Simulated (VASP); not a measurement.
# How biaxial strain in the (110) plane changes CdTe (F-43m)

Strain engineering needs slopes: what does biaxial strain in the (110) plane do to the lattice and the band edges of CdTe?

Program: VASP 6.6.1. Level of theory: LDA; plane waves and PAW (Cd, Te), in the first sound run; inputs show where later runs differ. Results are calculated unless marked as measured.

### Step 1. The starting structure

Symmetry: F-43m, No. 216, cubic system. Conventional cell: a = 6.481 Å, b = 6.481 Å, c = 6.481 Å, α = 90.00°, β = 90.00°, γ = 90.00°. Nearest to Cd lie 4 Te at 2.81 Å. Nearest to Te lie 4 Cd at 2.81 Å. Farther neighbours and most contacts between anions are not listed.

Coordinates:

```cif
data_structure
_symmetry_space_group_name_H-M 'P 1'
_symmetry_Int_Tables_number 1
_cell_length_a 4.5828
_cell_length_b 4.5828
_cell_length_c 4.5828
_cell_angle_alpha 60.000
_cell_angle_beta 60.000
_cell_angle_gamma 60.000
_cell_volume 68.06
loop_
_atom_site_label
_atom_site_type_symbol
_atom_site_fract_x
_atom_site_fract_y
_atom_site_fract_z
_atom_site_occupancy
Cd1 Cd 0.00000 0.00000 0.00000 1
Te2 Te 0.25000 0.25000 0.25000 1
```

### Step 2. Relax the crystal, LDA

The series starts from the cell that this level prefers, so that zero strain is near zero stress.

This step took 2 runs in a row; the last is shown.

Level: LDA; plane waves and PAW (Cd, Te).

INCAR

```
SYSTEM = CdTe
PREC = Accurate
ENCUT = 450
EDIFF = 1E-07
NELM = 120
ISMEAR = 0
SIGMA = 0.02
LREAL = .FALSE.
ALGO = Normal
GGA = CA
NBANDS = 15
LASPH = .TRUE.
LORBIT = 11
LWAVE = .FALSE.
LCHARG = .FALSE.
KPAR = 16
IBRION = 2
NSW = 40
ISIF = 3
EDIFFG = -0.005
POTIM = 0.4
```

POSCAR

```
CdTe
1.0
    0.0000000000      3.2089821082      3.2089821082
    3.2089821082      0.0000000000      3.2089821082
    3.2089821082      3.2089821082      0.0000000000
Cd Te
1 1
Direct
    0.0000000000      0.0000000000      0.0000000000
    0.2500000000      0.2500000000      0.2500000000
```

KPOINTS

```
Automatic mesh
0
Gamma
8 8 8
0 0 0
```

PAW data sets: Cd and Te (LDA family, release 64).

Run with:

```sh
mpirun -np 16 vasp_std
```

The program printed:

```text
[banner, memory and clock lines left out]
running   16 mpi-ranks, on    1 nodes
[...]
|                                                                             |
|           W    W    AA    RRRRR   N    N  II  N    N   GGGG   !!!           |
|           W    W   A  A   R    R  NN   N  II  NN   N  G    G  !!!           |
|           W    W  A    A  R    R  N N  N  II  N N  N  G       !!!           |
|           W WW W  AAAAAA  RRRRR   N  N N  II  N  N N  G  GGG   !            |
|           WW  WW  A    A  R   R   N   NN  II  N   NN  G    G                |
|           W    W  A    A  R    R  N    N  II  N    N   GGGG   !!!           |
|                                                                             |
|     For optimal performance we recommend to set                             |
|       NCORE = 2 up to number-of-cores-per-socket                            |
|     NCORE specifies how many cores store one orbital (NPAR=cpu/NCORE).      |
|     This setting can greatly improve the performance of VASP for DFT.       |
[...]
DAV:   4    -0.629292908151E+01   -0.35194E-01   -0.35191E-01  1298   0.418E+00
[...]
DAV:  11    -0.605062394998E+01   -0.39073E-05   -0.20771E-05  1089   0.409E-02    0.319E-02
DAV:  12    -0.605062297964E+01    0.97035E-06   -0.21116E-06   998   0.121E-02    0.158E-02
DAV:  13    -0.605062291542E+01    0.64216E-07   -0.55037E-07  1017   0.340E-03
   1 F= -.60506229E+01 E0= -.60506229E+01  d E =-.605062E+01
[...]
N       E                     dE             d eps       ncg     rms          rms(c)
DAV:   1    -0.605075524926E+01   -0.13227E-03   -0.24533E-03  1038   0.600E-01    0.856E-02
DAV:   2    -0.605063910087E+01    0.11615E-03   -0.29544E-04  1003   0.256E-01    0.277E-02
DAV:   3    -0.605062797633E+01    0.11125E-04   -0.24067E-05  1017   0.491E-02    0.231E-02
DAV:   4    -0.605062611635E+01    0.18600E-05   -0.28907E-06   989   0.124E-02    0.382E-03
DAV:   5    -0.605062602089E+01    0.95463E-07   -0.28255E-07   946   0.684E-03
   2 F= -.60506260E+01 E0= -.60506260E+01  d E =-.310547E-05
 trial-energy change:   -0.000003  1 .order   -0.000004   -0.000013    0.000004
 step:   0.6571(harm=  0.7447)  dis= 0.00000  next Energy=    -6.050627 (dE=-0.391E-05)
 reached required accuracy - stopping structural energy minimisation
```

Elapsed: 9 s, on 16 MPI ranks of AMD EPYC 7R43, shared host; peak memory 2.5 GiB; 2.2 min of CPU time.

The logs omit lines about the potential files and the build; timing stands in the text.

From OUTCAR (step 2):

```text
  Total        0.0051087      0.0051087      0.0051087     -0.0000000     -0.0000000      0.0000000
  in kB        0.1239540      0.1239540      0.1239540     -0.0000000     -0.0000000      0.0000000
  external PRESSURE =       0.1239540 kB  Pullay stress =       0.0000000 kB

 POSITION                                       TOTAL-FORCE (eV/Angst)
 -----------------------------------------------------------------------------------
      0.00000      0.00000      0.00000        -0.000000     -0.000000      0.000000
      1.60403      1.60403      1.60403         0.000000      0.000000     -0.000000
 -----------------------------------------------------------------------------------
    total drift:                                0.000000      0.000000      0.000000

  FREE ENERGIE OF THE ION-ELECTRON SYSTEM (eV)
  ---------------------------------------------------
  free  energy   TOTEN  =        -6.0506260209 eV

  energy  without entropy=       -6.0506260209  energy(sigma->0) =       -6.05062602

 reached required accuracy - stopping structural energy minimisation

[... 3 further parts left out ...]
[key lines of the parts left out:]
E-fermi :   2.5537
```

Read from the output:

| Quantity | Value |
| --- | --- |
| energy(sigma→0) of the program | -6.0506 eV |
| stress, compression positive | 0.01 along [110], 0.01 across it (mean), GPa |
| volume | 66.032 Å³ |
| ionic steps | 2 |

### Step 3. Strain along the normal, LDA

One member in full: the plane is strained by 1 %, and the strain along the normal is moved by secant steps until the normal stress is under 0.012 GPa or five steps are spent; the atoms relax at each step.

This step took 4 runs, each at a new trial strain with the atoms of the one before; the last is shown.

Level: LDA; plane waves and PAW (Cd, Te); cell typed or built by script.

Edit INCAR of step 2 so:

```diff
@@ -15,7 +15,7 @@
 LCHARG = .FALSE.
-KPAR = 16
-IBRION = 2
-NSW = 40
-ISIF = 3
-EDIFFG = -0.005
-POTIM = 0.4
+KPAR = 4
+IBRION = 1
+NSW = 25
+ISIF = 2
+EDIFFG = -0.004
+POTIM = 0.3
```

POSCAR

```
CdTe
1.0
   -0.0310908130      3.2090490710      3.2401398840
    3.2090490710     -0.0310908130      3.2401398840
    3.1779582580      3.1779582580      0.0000000000
Cd Te
1 1
Direct
    0.9980169745      0.9980169745      0.0019830255
    0.2519830255      0.2519830255      0.2480169745
```

KPOINTS is that of step 2.

Run with:

```sh
mpirun -np 4 vasp_std
```

The program printed:

```text
[banner, memory and clock lines left out]
running    4 mpi-ranks, on    1 nodes
[...]
LDA part: xc-table for (Slater(with rela. corr.)+CA(PZ))
 , standard interpolation
 POSCAR, INCAR and KPOINTS ok, starting setup
[...]
entering main loop
       N       E                     dE             d eps       ncg     rms          rms(c)
DAV:   1     0.941475140795E+02    0.94148E+02   -0.76766E+03  2914   0.925E+02
DAV:   2    -0.276324352081E+01   -0.96911E+02   -0.92671E+02  3431   0.240E+02
DAV:   3    -0.625634771267E+01   -0.34931E+01   -0.34872E+01  3452   0.473E+01
DAV:   4    -0.629057427037E+01   -0.34227E-01   -0.34225E-01  4387   0.414E+00
[...]
DAV:  11    -0.604808124007E+01   -0.38829E-05   -0.20683E-05  3659   0.408E-02    0.311E-02
DAV:  12    -0.604808031186E+01    0.92820E-06   -0.20112E-06  3232   0.120E-02    0.156E-02
DAV:  13    -0.604808024708E+01    0.64786E-07   -0.53538E-07  3627   0.337E-03
   1 F= -.60480802E+01 E0= -.60480802E+01  d E =-.604808E+01
 BRION: g(F)=  0.393E-06 g(S)=  0.000E+00
 reached required accuracy - stopping structural energy minimisation
```

Run time: 19 s. Hardware: 4 MPI ranks; peak memory 0.7 GiB.

OUTCAR, selected parts (step 3):

```text
  Total       -0.1738823     -0.1738823     -0.2517665      0.1713160      0.0000000      0.0000000
  in kB       -4.1750370     -4.1750370     -6.0450896      4.1134180      0.0000000      0.0000000
  external PRESSURE =      -4.7983879 kB  Pullay stress =       0.0000000 kB

 POSITION                                       TOTAL-FORCE (eV/Angst)
 -----------------------------------------------------------------------------------
      3.17796      3.17796      6.46743         0.000000      0.000000      0.002604
      1.58898      1.58898      1.63292        -0.000000     -0.000000     -0.002604
 -----------------------------------------------------------------------------------
    total drift:                                0.000000      0.000000      0.000718

  FREE ENERGIE OF THE ION-ELECTRON SYSTEM (eV)
  ---------------------------------------------------
  free  energy   TOTEN  =        -6.0480802471 eV

  energy  without entropy=       -6.0480802471  energy(sigma->0) =       -6.04808025

[... 1 part as in an earlier step ...]

[... 3 further parts left out ...]
[key lines of the parts left out:]
E-fermi :   2.5282
```

Read from the output:

* energy(sigma→0) of the program: -6.0481 eV
* stress, compression positive: -0.01 along [110], -0.72 across it (mean), GPa
* ionic steps: 1

### Step 4. Band edges, HSE06

Short lines in KPOINTS_OPT sample the zone centre along and across the axis, for masses, and the other valleys.

Level: HSE06; plane waves and PAW (Cd, Te); cell typed or built by script.

INCAR

```
SYSTEM = CdTe
PREC = Accurate
ENCUT = 450
EDIFF = 1E-06
NELM = 100
ISMEAR = 0
SIGMA = 0.02
LREAL = .FALSE.
ALGO = Normal
LHFCALC = .TRUE.
AEXX = 0.25
GGA = PE
HFSCREEN = 0.2
LASPH = .TRUE.
NBANDS = 14
PRECFOCK = Fast
LWAVE = .FALSE.
LCHARG = .FALSE.
KPAR = 4
```

POSCAR is that of step 3.

KPOINTS

```
Automatic mesh
0
Gamma
4 4 4
0 0 0
```

KPOINTS_OPT

```
Line mode
6
Line-mode
Reciprocal
  0.00000000   0.00000000   0.00000000
  0.01788230   0.01788230   0.03576460

  0.00000000   0.00000000   0.00000000
 -0.01823219   0.01823219   0.00000000

  0.31000000   0.31000000   0.00000000
  0.50000000   0.50000000   0.00000000

  0.00000000   0.31000000   0.31000000
  0.00000000   0.50000000   0.50000000

  0.45000000   0.45000000   0.45000000
  0.50000000   0.50000000   0.50000000

  0.45000000   0.00000000   0.00000000
  0.50000000   0.00000000   0.00000000

  0.42500000   0.42500000   0.00000000
  0.42475259   0.45053680   0.02528939

  0.50000000   0.50000000   0.50000000
  0.48176781   0.51823219   0.50000000
```

Run with:

```sh
mpirun -np 4 vasp_std
```

The program printed:

```text
[banner, memory and clock lines left out]
running    4 mpi-ranks, on    1 nodes
[...]
|                                                                             |
|               ----> ADVICE to this user running VASP <----                  |
|                                                                             |
|     You enforced a specific xc type in the INCAR file but a different       |
|     [... a line on the potential file left out ...]
|     I HOPE YOU KNOW WHAT YOU ARE DOING!                                     |
|                                                                             |

 LDA part: xc-table for (Slater+PW92), standard interpolation
 found WAVECAR, reading the header
 POSCAR, INCAR and KPOINTS ok, starting setup
[...]
reading WAVECAR
 the WAVECAR file was read successfully
 initial charge from wavefunction
 entering main loop
       N       E                     dE             d eps       ncg     rms          rms(c)
DAV:   1    -0.600809652422E+01   -0.60081E+01   -0.18849E+00   504   0.139E+01    0.104E+01
DAV:   2    -0.600414473791E+01    0.39518E-02   -0.11147E-01   540   0.468E+00    0.680E+00
DAV:   3    -0.599987384043E+01    0.42709E-02   -0.16216E-02   606   0.167E+00    0.421E+00
DAV:   4    -0.599915952990E+01    0.71431E-03   -0.17648E-03   564   0.414E-01    0.252E+00
DAV:   5    -0.599899314457E+01    0.16639E-03   -0.30045E-04   546   0.133E-01    0.153E+00
DAV:   6    -0.599896775653E+01    0.25388E-04   -0.64700E-05   558   0.603E-02    0.924E-01
DAV:   7    -0.599896295816E+01    0.47984E-05   -0.82102E-06   540   0.244E-02    0.554E-01
DAV:   8    -0.599896329443E+01   -0.33627E-06   -0.23233E-06   516   0.135E-02
   1 F= -.59989633E+01 E0= -.59989633E+01  d E =-.862553E-23
 Start KPOINTS_OPT (optional k-point list driver)
k-point batch [1-18\48]
       N       E                     dE             ncg
DAV:   1     0.830480379242E+03   -0.25489E+04      504
DAV:   2    -0.141763092273E+04   -0.22481E+04      534
DAV:   3    -0.155577111929E+04   -0.13814E+03      588
DAV:   4    -0.155881393686E+04   -0.30428E+01      738
DAV:   5    -0.155883253809E+04   -0.18601E-01      552
DAV:   6    -0.155883270667E+04   -0.16858E-03      690
DAV:   7    -0.155883270850E+04   -0.18296E-05      394
DAV:   8    -0.155883270855E+04   -0.46642E-07      396
[...]
k-point batch [37-48\48]
       N       E                     dE             ncg
DAV:   1     0.312353144727E+04   -0.56498E+04      336
DAV:   2     0.166084260212E+04   -0.14627E+04      360
DAV:   3     0.158646052739E+04   -0.74382E+02      450
DAV:   4     0.158522772979E+04   -0.12328E+01      498
DAV:   5     0.158522020580E+04   -0.75240E-02      408
DAV:   6     0.158522015544E+04   -0.50358E-04      486
DAV:   7     0.158522015487E+04   -0.57649E-06      288
```

Wall time 6.6 min (4 MPI ranks); peak memory 1.1 GiB; 26 min of CPU time.

OUTCAR, selected parts (step 4):

```text
  LATTYP: Found a body centered orthorhombic cell.
 ALAT       =     4.4943116691
 B/A-ratio  =     1.0195665333
 C/A-ratio  =     1.4418848191

 Subroutine GETGRP returns: Found  4 space group operations
 (whereof  4 operations were pure point group operations)

The static configuration has the point symmetry C_2v.

 Found     18 irreducible k-points:

   k-points           NKPTS =     18   k-points in BZ     NKDIM =     64   number of bands    NBANDS=     14

   dimension x,y,z NGX =    32 NGY =   32 NGZ =   32
   dimension x,y,z NGXF=    64 NGYF=   64 NGZF=   64

   ENCUT  =  450.0 eV  33.07 Ry    5.75 a.u.   7.89  7.89  7.77*2*pi/ulx,y,z

   NELECT =      18.0000    total number of electrons

  exchange ACFDT corr.  =         0.00000000  see jH, gK, PRB 81, 115126

 E-fermi :   2.3136

 k-point     1 :       0.0000    0.0000    0.0000
  band No.  band energies     occupation
    ...
      5      -7.2940      2.00000
      6      -7.2927      2.00000
      7       2.0690      2.00000
      8       2.0867      2.00000
      9       2.1803      2.00000
     10       3.7545      0.00000
     11       7.4992      0.00000
     12       7.5989      0.00000
     13       7.6919      0.00000
     14      10.6915      0.00000

 k-point     2 :       0.2500   -0.0000    0.0000
  band No.  band energies     occupation
    ...
      5      -7.2947      2.00000
      6      -7.2933      2.00000
      7      -0.8373      2.00000
      8       1.6128      2.00000
      9       1.7241      2.00000
     10       5.0200      0.00000
     11       8.1643      0.00000
     12       8.2629      0.00000
     13       8.4058      0.00000
     14      11.4158      0.00000

 POSITION                                       TOTAL-FORCE (eV/Angst)
 -----------------------------------------------------------------------------------
      3.17796      3.17796      6.46743         0.000000      0.000000     -0.006903
      1.58898      1.58898      1.63292         0.000000      0.000000      0.006903
 -----------------------------------------------------------------------------------
    total drift:                               -0.000001     -0.000001      0.000693

  FREE ENERGIE OF THE ION-ELECTRON SYSTEM (eV)
  ---------------------------------------------------
  free  energy   TOTEN  =        -5.9989632944 eV

  energy  without entropy=       -5.9989632944  energy(sigma->0) =       -5.99896329

[... 1 part as in an earlier step ...]

[... 7 further parts left out ...]
```

Numbers from this step:

| Property | Result |
| --- | --- |
| energy(sigma→0) of the program | -5.9990 eV |

### Step 5. All members

Hybrid runs start from orbitals of a short LDA run, not shown.

Runs beyond LDA use the data sets made with LDA; this shifts their levels slightly, and their total energies have another zero.

The other members went through these steps as far as the tables show, with the same cutoff and, step by step, the same mesh; 44 runs are not shown. The session took 5.0 core hours (wall time by ranks) on a shared machine.

```tsv
in-plane strain (%)	strain along the normal (%)	in-plane stress, tension positive (GPa)	energy above the unstrained row (meV/atom)	gap on the mesh, LDA (eV)
-2.000	2.035	-1.433	6.396	0.604
-1.500	1.514	-1.080	3.690	0.617
-1.000	1.001	-0.725	1.722	0.628
-0.500	0.502	-0.354	0.489	0.636
0	0.000	-0.003	0.000	0.644
0.500	-0.474	0.357	0.255	0.595
1.000	-0.938	0.717	1.250	0.544
1.500	-1.374	1.078	2.983	0.493
2.000	-1.810	1.436	5.457	0.441
```

Slopes at zero strain, from cubics through all rows: strain ratio -0.971, stress over strain 72 GPa.

Band edges at HSE06, counted from the valence-band top at Γ, with one row partly withheld:

```tsv
in-plane strain (%)	gap (eV)	conduction band at Γ (eV)	Δ or X valley along z (eV)	Δ or X valley along x (eV)	L valley along [111] (eV)	L valley along [-111] (eV)	second valence level below the top (eV)	third valence level below the top (eV)
-2.000	1.633	1.634	2.831	3.110	2.761	2.441	0.062	0.233
-1.500	1.650	1.650	2.952	3.141	2.740	2.506	0.043	0.174
-1.000	1.664	1.664	3.064	3.172	2.720	2.567	0.026	0.115
-0.500	1.673	1.673	3.160	3.200	2.700	2.624	0.013	0.059
0	1.681	1.681	3.229	3.229	2.680	2.680	0.000	0.000
0.500	?	?	3.203	3.200	2.605	2.675	0.046	0.056
1.000	1.574	1.574	3.152	3.172	2.531	2.667	0.094	0.111
1.500	1.518	1.518	3.094	3.145	2.461	2.657	0.141	0.163
2.000	1.460	1.461	3.029	3.116	2.390	2.643	0.189	0.216
```

Conduction masses, in electron masses:

```tsv
in-plane strain (%)	conduction mass at Γ, along the axis	conduction mass at Γ, across it
-2.000	0.097	0.111
-1.500	0.098	0.109
-1.000	0.099	0.106
-0.500	0.100	0.104
0	0.101	0.101
0.500	0.103	0.100
1.000	0.103	0.097
1.500	0.104	0.095
2.000	0.105	0.093
```

### Step 6. Fit and prediction

The quantity to fit is the conduction level at Γ above the mean of the three top valence levels at HSE06: 1.732, 1.722, 1.711, 1.697, 1.681, 1.642, 1.620, 1.596 eV in the rows shown.

Fitting a parabola to the 8 known rows (e: strain in %) gives E = − 0.004330 e² − 0.03414 e + 1.681 in eV; the residuals are 1.9e-4 eV r.m.s.

For the withheld row, e = 0.5, the fit gives 1.6628 eV.

### Step 7. Checking the prediction

The calculation gives 1.6628 eV, so the prediction is right to the last digit shown.

### Step 8. What came out

- ratio of normal to in-plane strain: -0.971
- biaxial modulus: 72 GPa
- gap of the unstrained cell, HSE06: 1.68 eV
- slope at zero strain of the conduction level at Γ above the mean of the three top valence levels, HSE06: -34 meV per %
- error of the predicted row: 0.0 meV

What this shows: As a check, the curvature of the energy gives 72 GPa for the same modulus (energy per volume = M × strain²), 0 % from the slope of the stress. At HSE06 the lowest conduction valley is Γ throughout, and the gap runs between 1.46 and 1.68 eV. Hole masses are left out throughout, since the top bands are degenerate or cross in many series; of conduction masses, those of the Γ, L and (for Si and Ge under (001) strain) Δ valleys are kept where they change by under an eighth between rows. HSE06 ran on a coarser mesh than the semilocal levels. Spin-orbit coupling is left out at HSE06, so the valence splittings there lack it. Δ or X levels are the lowest on their line, refined by a parabola unless they lie at X; the gap is read from all points sampled and can differ from the lowest valley by some meV, or by tens of meV where strain moves the valence top off Γ. Temperature, zero-point motion and excitons are left out.

[Lines on the potential files, build, host, timing and source positions are cut from VASP's logs without a mark.]

[Logs are printed without paths, hosts, clocks, repeated set-up lines and the standing remarks that a program may print on its own settings, such as how far it seeks lower states.]

[Hosts, paths, dates, database ids (printed as entryN), source tags and the programs' standing remarks are cut or masked in the printed files.]

[In band tables of VASP the shares of atoms and orbitals are scaled to a sum of 1 inside the atoms' spheres.]
